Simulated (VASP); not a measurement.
Output of a VASP run:

### OSZICAR
```
       N       E                     dE             d eps       ncg     rms          rms(c)
DAV:   1     0.113682645181E+03    0.11368E+03   -0.58584E+03   576   0.121E+03
DAV:   2     0.322794069670E+02   -0.81403E+02   -0.73665E+02   768   0.242E+02
DAV:   3     0.229168886945E+02   -0.93625E+01   -0.88401E+01   968   0.873E+01
DAV:   4     0.225999180496E+02   -0.31697E+00   -0.31604E+00   788   0.175E+01
DAV:   5     0.225874327176E+02   -0.12485E-01   -0.12481E-01   916   0.417E+00    0.427E+00
DAV:   6     0.192570584253E+02   -0.33304E+01   -0.14123E+01   576   0.503E+01    0.344E+00
DAV:   7     0.180962292572E+02   -0.11608E+01   -0.17303E+00   584   0.145E+01    0.122E+00
DAV:   8     0.181217949929E+02    0.25566E-01   -0.28350E-01   624   0.657E+00    0.989E-01
DAV:   9     0.182345907209E+02    0.11280E+00   -0.45781E-01   584   0.917E+00    0.221E-01
DAV:  10     0.180009263028E+02   -0.23366E+00   -0.16559E-01   588   0.561E+00    0.659E-02
DAV:  11     0.180004226583E+02   -0.50364E-03   -0.28865E-03   720   0.606E-01    0.712E-02
DAV:  12     0.180002371178E+02   -0.18554E-03   -0.28008E-03   596   0.462E-01    0.411E-02
DAV:  13     0.179999784650E+02   -0.25865E-03   -0.77181E-04   636   0.320E-01    0.868E-03
DAV:  14     0.179998266168E+02   -0.15185E-03   -0.14594E-04   636   0.180E-01    0.883E-03
DAV:  15     0.179998231707E+02   -0.34461E-05   -0.78384E-06   680   0.289E-02    0.775E-03
DAV:  16     0.179998235588E+02    0.38817E-06   -0.44077E-06   644   0.244E-02    0.376E-03
DAV:  17     0.179998206686E+02   -0.28903E-05   -0.25246E-06   656   0.223E-02    0.229E-03
DAV:  18     0.179998211016E+02    0.43306E-06   -0.87608E-07   640   0.140E-02    0.917E-04
DAV:  19     0.179998202345E+02   -0.86719E-06   -0.69816E-07   636   0.131E-02    0.625E-04
DAV:  20     0.179998202141E+02   -0.20391E-07   -0.24451E-08   384   0.210E-03
   1 F= 0.17999820E+02 E0= 0.17999820E+02  d E =0.000000E+00
       N       E                     dE             ncg
       N       E                     dE             ncg
       N       E                     dE             ncg
```

**OUTCAR**
```
------------------------ aborting loop because EDIFF is reached ----------------------------------------
  FORCE on cell =-STRESS in cart. coord.  units (eV):
  Direction    XX          YY          ZZ          XY          YZ          ZX
  --------------------------------------------------------------------------------------
  Total       -0.0092577     -0.0092577     -0.0074703      0.0000000     -0.0000000      0.0000000
  in kB       -0.1135169     -0.1135169     -0.0915995      0.0000000     -0.0000000      0.0000000
  external PRESSURE =      -0.1062111 kB  Pullay stress =       0.0000000 kB
  volume of cell :      130.66
      direct lattice vectors                 reciprocal lattice vectors
     2.287820046 -3.962620719  0.000000000     0.218548658 -0.126179121  0.000000000
     2.287820046  3.962620719  0.000000000     0.218548658  0.126179121  0.000000000
     0.000000000  0.000000000  7.206441444     0.000000000  0.000000000  0.138764744
 POSITION                                       TOTAL-FORCE (eV/Angst)
 -----------------------------------------------------------------------------------
      0.00000      0.00000      0.00000         0.000000      0.000000      0.000000
      2.28782      1.32088      4.56520         0.000000      0.000000     -0.018783
      2.28782     -1.32088      2.64124        -0.000000      0.000000      0.018783
      2.28782      1.32088      1.62061         0.000000      0.000000     -0.002773
      2.28782     -1.32088      5.58583        -0.000000     -0.000000      0.002773
 -----------------------------------------------------------------------------------
    total drift:                                0.000000      0.000000      0.000000
  FREE ENERGIE OF THE ION-ELECTRON SYSTEM (eV)
  ---------------------------------------------------
  free  energy   TOTEN  =        17.9998202141 eV

  energy  without entropy=       17.9998202141  energy(sigma->0) =       17.99982021

 total charge

# of ion       s       p       d       tot
------------------------------------------
    1        0.142   0.096   0.019   0.257
    2        0.176   0.130   0.022   0.328
    3        0.176   0.130   0.022   0.328
    4        1.101   1.431   0.012   2.544
    5        1.101   1.431   0.012   2.544
--------------------------------------------------
tot          2.695   3.218   0.087   6.000

 Electric field gradients after diagonalization (V/A^2)
 (convention: |V_zz| > |V_xx| > |V_yy|)
----------------------------------------------------------------------
 ion       V_xx      V_yy      V_zz     asymmetry (V_yy - V_xx)/ V_zz
----------------------------------------------------------------------
   1      -0.691    -0.691     1.382       0.000
   2      -0.510    -0.510     1.021       0.000
   3      -0.510    -0.510     1.021       0.000
   4     -18.879   -18.879    37.758       0.000
   5     -18.879   -18.879    37.758       0.000
```
(Selected blocks of OUTCAR.)

POSCAR:
```
Mg3Sb2
1
    2.2878200460    -3.9626207186    -0.0000000000
    2.2878200460     3.9626207186    -0.0000000000
    0.0000000000     0.0000000000     7.2064414443
Mg Sb
3 2
Direct
  1.0000000000   1.0000000000   0.0000000000
  0.3333330000   0.6666670000   0.6334887209
  0.6666670000   0.3333330000   0.3665112791
  0.3333330000   0.6666670000   0.2248832617
  0.6666670000   0.3333330000   0.7751167383
```

**Question.** Write an INCAR and KPOINTS that could have produced this output.

**Answer.** One answer among several that fit: the input of the run itself, revTPSS meta-GGA, plane waves, VASP's PBE PAW potentials (set 64).

INCAR:
```
# general
SYSTEM =Mg3Sb2
PREC   =Accurate
ENCUT  =520
LREAL  =.FALSE.
LASPH  =.TRUE.

# electronic loop
EDIFF  =1E-7
NELM   =100
ALGO   =Normal
LMAXMIX=4
LMIXTAU=.TRUE.

# smearing
ISMEAR =-5

# functional
METAGGA=RTPSS

# ions
ISIF   =2

# output
LWAVE  =.FALSE.
LCHARG =.FALSE.
LORBIT =11
NEDOS  =601

# other
LEFG   =.TRUE.
```

### KPOINTS
```
Automatic mesh
0
Gamma
6 6 4
0 0 0
```

KPOINTS_OPT:
```
k-points along high-symmetry lines
6
Line-mode
Reciprocal
  0.000000   0.000000   0.000000 ! GAMMA
  0.500000  -0.000000   0.000000 ! M

  0.500000  -0.000000   0.000000 ! M
  0.333333   0.333333   0.000000 ! K

  0.333333   0.333333   0.000000 ! K
  0.000000   0.000000   0.000000 ! GAMMA

  0.000000   0.000000   0.000000 ! GAMMA
  0.000000   0.000000   0.500000 ! A

  0.000000   0.000000   0.500000 ! A
  0.500000  -0.000000   0.500000 ! L

  0.500000  -0.000000   0.500000 ! L
  0.333333   0.333333   0.500000 ! H

  0.333333   0.333333   0.500000 ! H
  0.000000   0.000000   0.500000 ! A

  0.500000  -0.000000   0.500000 ! L
  0.500000  -0.000000   0.000000 ! M

  0.333333   0.333333   0.500000 ! H
  0.333333   0.333333   0.000000 ! K
```

POTCAR, in this order: Mg Sb (PBE.64 set). Program: vasp_std.

The compound is Mg3Sb2 in the a-la2o3 structure. It was relaxed first.
